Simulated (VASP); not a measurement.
# LaMgPd (P1) in VASP: single point with PBEsol

Aim: the single point of LaMgPd with PBEsol.

All numbers are computed with VASP 6.6.1; they aren't measurements. Logs are shortened: lines on timing, memory, paths and dates and some standing lists are left out, and cuts for length are marked.

**1. The cell of the first run**

The typed cell holds 9 atoms: a = 7.682 Å, b = 7.682 Å, c = 4.192 Å, α = 90.00°, β = 90.00°, γ = 120.00°.

**2. Single point, PBEsol**

The input, INCAR:

```
PREC = Accurate ; ENCUT = 520
EDIFF = 1E-7 ; ISMEAR = -1
SIGMA = 0.05 ; LREAL = False
LASPH = True ; NELM = 100
ALGO = Normal ; ISIF = 2
LWAVE = False ; LCHARG = True
GGA = PS ; LELF = True
LVHAR = True ; NBANDS = 44
```

The input, KPOINTS:

```
Automatic mesh
0
Gamma
  2 2 4
```

The input, POSCAR:

```
LaMgPd
1.0
    7.6817931700      0.0000001000      0.0000000000
   -3.8408970000      6.6526278000      0.0000000000
    0.0000000000      0.0000000000      4.1915110000
La Mg Pd
3 3 3
Direct
    0.5821520555     -0.0093411296      0.0131093536
    0.4242617689      0.4228640234      0.0060636844
   -0.0044649278      0.5846564872      0.0161349928
    0.2451255164     -0.0051575145      0.4915680765
    0.7524008906      0.7296626342      0.4734254544
    0.0136769590      0.2326885022      0.5196486422
    0.3382591075      0.6781888453      0.4765014335
    0.6725095847      0.3336974500      0.4738384320
    0.0055815177     -0.0101119441     -0.0103082158
```

Potentials or basis: VASP PAW PBE potentials, release 64 (La, Mg, Pd).

Command:

```bash
> cat potpaw_PBE.64/La/POTCAR potpaw_PBE.64/Mg/POTCAR potpaw_PBE.64/Pd/POTCAR > POTCAR
> mpirun -np 1 vasp_std > vasp.out
```

OUTCAR:

```text
PREC = Accurate
   ENCUT = 520
   EDIFF = 1E-7
   ISMEAR = -1
   LREAL = False
   LASPH = True
   NELM = 100
   ISIF = 2
   GGA = PS

 ion  position               nearest neighbor table
   1  0.582  0.991  0.013-   7 2.92   8 3.05   7 3.14   9 3.26   8 3.27   4 3.29   4 3.40   5 3.47
                             6 3.54   6 3.58   5 3.67
   2  0.424  0.423  0.006-   8 3.04   7 3.08   5 3.13   8 3.22   7 3.24   9 3.27   5 3.31   6 3.41
                             6 3.48   4 3.51   4 3.58
   3  0.996  0.585  0.016-   8 2.96   7 3.05   9 3.08   8 3.20   5 3.24   7 3.27   4 3.40   5 3.46
                             6 3.47   6 3.49   4 3.52
   4  0.245  0.995  0.492-   9 2.77   9 2.78   7 2.86   8 3.00   6 3.12   5 3.28   1 3.29   3 3.40
                             1 3.40   2 3.51   3 3.52   2 3.58
   5  0.752  0.730  0.473-   8 2.79   9 2.83   9 2.93   7 3.00   2 3.13   3 3.24   4 3.28   2 3.31
                             6 3.35   3 3.46   1 3.47   1 3.67
   6  0.014  0.233  0.520-   9 2.69   9 2.88   7 3.07   8 3.09   4 3.12   5 3.35   2 3.41   3 3.47
                             2 3.48   3 3.49   1 3.54   1 3.58
   7  0.338  0.678  0.477-   4 2.86   1 2.92   5 3.00   3 3.05   6 3.07   2 3.08   1 3.14   2 3.24
                             3 3.27
   8  0.673  0.334  0.474-   5 2.79   3 2.96   4 3.00   2 3.04   1 3.05   6 3.09   3 3.20   2 3.22
                             1 3.27
   9  0.006  0.990  0.990-   6 2.69   4 2.77   4 2.78   5 2.83   6 2.88   5 2.93   3 3.08   1 3.26
                             2 3.27

  LATTYP: Found a hexagonal cell.
 ALAT       =     7.6817931700
 C/A-ratio  =     0.5456422618

  Lattice vectors:

 A1 = (   7.6817931700,   0.0000001000,   0.0000000000)
 A2 = (  -3.8408970000,   6.6526278000,   0.0000000000)
 A3 = (   0.0000000000,   0.0000000000,   4.1915110000)

Analysis of symmetry for initial positions (statically):
=====================================================================
 Subroutine PRICEL returns:
 Original cell was already a primitive cell.

 Routine SETGRP: Setting up the symmetry group for a
 hexagonal supercell.

 Subroutine GETGRP returns: Found  1 space group operations
 (whereof  1 operations were pure point group operations)
 out of a pool of 24 trial point group operations.

The static configuration has the point symmetry C_1 .

Analysis of symmetry for dynamics (positions and initial velocities):
=====================================================================
 Subroutine PRICEL returns:
 Original cell was already a primitive cell.

 Routine SETGRP: Setting up the symmetry group for a
 hexagonal supercell.

 Subroutine GETGRP returns: Found  1 space group operations
 (whereof  1 operations were pure point group operations)
 out of a pool of 24 trial point group operations.

The dynamic configuration has the point symmetry C_1 .

 Subroutine INISYM returns: Found  1 space group operations
 (whereof  1 operations are pure point group operations),
 and found     1 'primitive' translations

----------------------------------------------------------------------------------------

                                     Primitive cell

  volume of cell :     214.2034

  direct lattice vectors                    reciprocal lattice vectors
     7.681793170  0.000000100  0.000000000     0.130177938  0.075158278  0.000000000
    -3.840897000  6.652627800  0.000000000    -0.000000002  0.150316540  0.000000000
     0.000000000  0.000000000  4.191511000     0.000000000  0.000000000  0.238577449

  length of vectors
     7.681793170  7.681793177  4.191511000     0.150316540  0.150316540  0.238577449

  position of ions in fractional coordinates (direct lattice)
     0.582152056  0.990658870  0.013109354
     0.424261769  0.422864023  0.006063684
     0.995535072  0.584656487  0.016134993
     0.245125516  0.994842486  0.491568077
     0.752400891  0.729662634  0.473425454
     0.013676959  0.232688502  0.519648642
     0.338259108  0.678188845  0.476501433
     0.672509585  0.333697450  0.473838432
     0.005581518  0.989888056  0.989691784

  ion indices of the primitive-cell ions
   primitive index   ion index
                 1           1
                 2           2
                 3           3
                 4           4
                 5           5
                 6           6
                 7           7
                 8           8
                 9           9

----------------------------------------------------------------------------------------

 KPOINTS: Automatic mesh

Automatic generation of k-mesh.
 Grid dimensions read from file:
 generate k-points for:    2    2    4

 Generating k-lattice:

  Cartesian coordinates                     Fractional coordinates (reciprocal lattice)
     0.065088969  0.037579139  0.000000000     0.500000000 -0.000000000  0.000000000
    -0.000000001  0.075158270  0.000000000     0.000000000  0.500000000  0.000000000
     0.000000000  0.000000000  0.059644362     0.000000000  0.000000000  0.250000000

  Length of vectors
     0.075158270  0.075158270  0.059644362

  Shift w.r.t. Gamma in fractional coordinates (k-lattice)
     0.000000000  0.000000000  0.000000000

 Subroutine IBZKPT returns following result:
 ===========================================

 Found     12 irreducible k-points:

 Following reciprocal coordinates:
            Coordinates               Weight
  0.000000  0.000000  0.000000      1.000000
  0.500000  0.000000  0.000000      1.000000
  0.000000  0.500000  0.000000      1.000000
  0.500000  0.500000  0.000000      1.000000
  0.000000  0.000000  0.250000      2.000000
  0.500000  0.000000  0.250000      2.000000
  0.000000  0.500000  0.250000      2.000000
  0.500000  0.500000  0.250000      2.000000
  0.000000  0.000000  0.500000      1.000000
  0.500000  0.000000  0.500000      1.000000
  0.000000  0.500000  0.500000      1.000000
  0.500000  0.500000  0.500000      1.000000
   k-points           NKPTS =     12   k-points in BZ     NKDIM =     12   number of bands    NBANDS=     44
   number of dos      NEDOS =    301   number of ions     NIONS =      9
   total plane-waves  NPLWV = 115200
   dimension x,y,z NGX =    60 NGY =   60 NGZ =   32
   dimension x,y,z NGXF=   120 NGYF=  120 NGZF=   64
   ions per type =               3   3   3
   NGX,Y,Z   is equivalent  to a cutoff of  12.98, 12.98, 12.69 a.u.
   NGXF,Y,Z  is equivalent  to a cutoff of  25.97, 25.97, 25.38 a.u.
 SYSTEM =  unknown system
   PREC   = accura    normal or accurate (medium, high low for compatibility)
   ISTART =      0    job   : 0-new  1-cont  2-samecut
   ICHARG =      2    charge: 1-file 2-atom 10-const
   ISPIN  =      1    spin polarized calculation?
   LNONCOLLINEAR =      F non collinear calculations
   LSORBIT =      F    spin-orbit coupling
   LASPH  =      T    aspherical Exc in radial PAW
   ENCUT  =  520.0 eV  38.22 Ry    6.18 a.u.  14.28 14.28  7.79*2*pi/ulx,y,z
   NELM   =    100;   NELMIN=  2; NELMDL= -5     # of ELM steps
   EDIFF  = 0.1E-06   stopping-criterion for ELM
   LREAL  =      F    real-space projection
   EDIFFG = 0.1E-05   stopping-criterion for IOM
   NSW    =      0    number of steps for IOM
   IBRION =     -1    ionic relax: 0-MD 1-quasi-New 2-CG
   NFREE  =      0    steps in history (QN), initial steepest desc. (CG)
   ISIF   =      2    stress and relaxation
   ISYM   =      2    0-nonsym 1-usesym 2-fastsym
   POTIM  = 0.5000    time-step for ionic-motion
   TEBEG  =    0.0;   TEEND  =   0.0 temperature during run
   PSTRESS=    0.0 pullay stress
   NELECT =      69.0000    total number of electrons
   NUPDOWN=      -1.0000    fix difference up-down
   EMIN   =  10.00;   EMAX   =-10.00  energy-range for DOS
   EFERMI =   0.00;   METHOD = LEGACY
   ISMEAR =    -1;   SIGMA  =   0.05  broadening in eV -4-tet -1-fermi 0-gaus
   EFERMI_NEDOS =   21; number of points for ismear=-14 and -15
   IALGO  =     38    algorithm
   IMIX   =      4    mixing-type and parameters
     AMIX     =   0.40;   BMIX     =  1.00
     AMIX_MAG =   1.60;   BMIX_MAG =  1.00
  volume/ion in A,a.u.               =      23.80       160.61
  Fermi-wavevector in a.u.,A,eV,Ry     =   1.122231  2.120710 17.135219  1.259403
  Thomas-Fermi vector in A             =   2.258890
   LORBIT       =      0    0 simple, 1 ext, 2 COOP (PROOUT), +10 PAW based schemes
   GGA     = PS    functional components
   LHFCALC =     F    Hartree Fock is set to
   AEXX    =    0.0000 exact exchange contribution
   IVDW    =     0    specifies the selected vdW correction
   LEPSILON=     F    determine dielectric tensor
   LRPA    =     F    only Hartree local field effects (RPA)
 non-spin polarized calculation
  energy-cutoff  :      520.00
  volume of cell :      214.20
 maximum number of plane-waves:      5800
 NGX is ok and might be reduce to    60
   NGX = 29   NGY = 29   NGZ = 15

 number of electron      68.9999999 magnetization

 Free energy of the ion-electron system (eV)
  ---------------------------------------------------
  ext. energy  EPLUGINS =         0.00000000
  ---------------------------------------------------
  free energy    TOTEN  =       -44.68131745 eV

  energy without entropy =      -44.64409372  energy(sigma->0) =      -44.66270558

 E-fermi :   6.9322     XC(G=0): -10.2680

 val. band max:        6.9256407458   @ k =   0.5000   0.0000   0.2500
 cond. band min:       6.9463245277   @ k =   0.0000   0.5000   0.2500
 fundamental gap:      0.0206837819
 Fermi energy:         6.9322429257

 k-point     1 :       0.0000    0.0000    0.0000
  band No.  band energies     occupation
      1     -25.7055      2.00000
      2     -25.6608      2.00000
      3     -25.6147      2.00000
      4      -9.7870      2.00000
      5      -9.6306      2.00000
      6      -9.5532      2.00000
[... 36 lines left out ...]
     43       8.7246      0.00000
     44       8.7358      0.00000
[... 476 lines left out ...]
      4      -9.6456      2.00000
      5      -9.6200      2.00000
      6      -9.6098      2.00000
[... 36 lines left out ...]
     43       8.7790      0.00000
     44       8.8393      0.00000

------------------------ aborting loop because EDIFF is reached ----------------------------------------

  FORCE on cell =-STRESS in cart. coord.  units (eV):
  Direction    XX          YY          ZZ          XY          YZ          ZX
  --------------------------------------------------------------------------------------
  -------------------------------------------------------------------------------------
  Total       -2.3497573     -2.8079397     -0.7347296      0.1708686      0.1446279     -0.1209475
  in kB      -17.5754776    -21.0025441     -5.4955567      1.2780455      1.0817735     -0.9046505
  external PRESSURE =     -14.6911928 kB  Pullay stress =       0.0000000 kB

 VOLUME and BASIS-vectors are now :
 -----------------------------------------------------------------------------
  energy-cutoff  :      520.00
  volume of cell :      214.20
      direct lattice vectors                 reciprocal lattice vectors
     7.681793170  0.000000100  0.000000000     0.130177938  0.075158278  0.000000000
    -3.840897000  6.652627800  0.000000000    -0.000000002  0.150316540  0.000000000
     0.000000000  0.000000000  4.191511000     0.000000000  0.000000000  0.238577449

 POSITION                                       TOTAL-FORCE (eV/Angst)
 -----------------------------------------------------------------------------------
      0.66695      6.59048      0.05495         0.359112      0.226904     -0.417968
      1.63491      2.81316      0.02542        -0.215131     -0.571187     -0.387452
      5.40189      3.88950      0.06763         0.495795     -0.217868     -0.500068
     -1.93808      6.61832      2.06041        -0.273091      0.158658      0.156438
      2.97723      4.85417      1.98437        -0.056593      0.984815      0.540128
     -0.78867      1.54799      2.17811        -0.253594     -0.091852     -0.328512
     -0.00642      4.51174      1.99726         0.107053     -0.288417      0.355214
      3.88438      2.21996      1.98610        -0.045418     -0.129994      0.370147
     -3.75918      6.58536      4.14830        -0.118133     -0.071059      0.212074
 -----------------------------------------------------------------------------------
    total drift:                                0.000104      0.000351     -0.000187

  FREE ENERGIE OF THE ION-ELECTRON SYSTEM (eV)
  ---------------------------------------------------
  free  energy   TOTEN  =       -44.6813174511 eV

  energy  without entropy=      -44.6440937154  energy(sigma->0) =      -44.66270558
```

Wall time 3.4 min (1 thread of AMD EPYC 7R43 (Zen 3), shared host); peak memory 0.36 GiB.

Results:

```yaml
Free_energy: -44.6813 eV
Pressure: -1.5 GPa
Largest_force: 1.125 eV/Å
Band_gap_on_the_k_mesh: zero (an odd number of electrons rules out a gap without spin polarisation)
```

Forces on the atoms (eV/Å):
```
La   0.359  0.227 -0.418
La  -0.215 -0.571 -0.387
La   0.496 -0.218 -0.500
Mg  -0.273  0.159  0.156
Mg  -0.057  0.985  0.540
Mg  -0.254 -0.092 -0.329
Pd   0.107 -0.288  0.355
Pd  -0.045 -0.130  0.370
Pd  -0.118 -0.071  0.212
```

Stress tensor (GPa, compression positive):
```
-1.76  0.13 -0.09
 0.13 -2.10  0.11
-0.09  0.11 -0.55
```

Levels at points of the mesh, in eV from the Fermi level:
| k point | band 31 | band 32 | band 33 | band 34 | band 35 | band 36 | band 37 | band 38 |
| --- | --- | --- | --- | --- | --- | --- | --- | --- |
| (0.00, 0.00, 0.00) | -1.43 | -1.23 | -1.09 | -0.99 | 0.74 | 0.77 | 0.83 | 1.09 |
| (0.50, 0.00, 0.00) | -2.02 | -1.21 | -0.13 | 0.38 | 0.49 | 0.89 | 1.00 | 1.04 |
| (0.00, 0.50, 0.00) | -2.07 | -1.21 | -0.21 | 0.45 | 0.49 | 0.82 | 1.02 | 1.04 |
| (0.50, 0.50, 0.00) | -2.14 | -1.07 | -0.23 | 0.40 | 0.46 | 0.95 | 1.00 | 1.09 |
| (0.00, 0.00, 0.50) | -1.59 | -1.28 | -1.22 | -1.00 | 0.29 | 0.42 | 0.91 | 0.96 |
| (0.50, 0.00, 0.50) | -2.07 | -1.24 | -0.47 | -0.40 | -0.35 | -0.30 | 0.10 | 0.61 |
| (0.00, 0.50, 0.50) | -2.07 | -1.24 | -0.47 | -0.44 | -0.33 | -0.29 | 0.15 | 0.62 |
| (0.50, 0.50, 0.50) | -2.09 | -1.18 | -0.52 | -0.50 | -0.44 | -0.30 | 0.18 | 0.70 |

Caveat: the k points lie up to 0.47 Å⁻¹ apart, too coarse for converged energies and pressures of a metal; the PAW data sets were made with another functional, which shifts forces and pressure a little; spin-orbit coupling is left out, which moves the levels of the heavy elements.
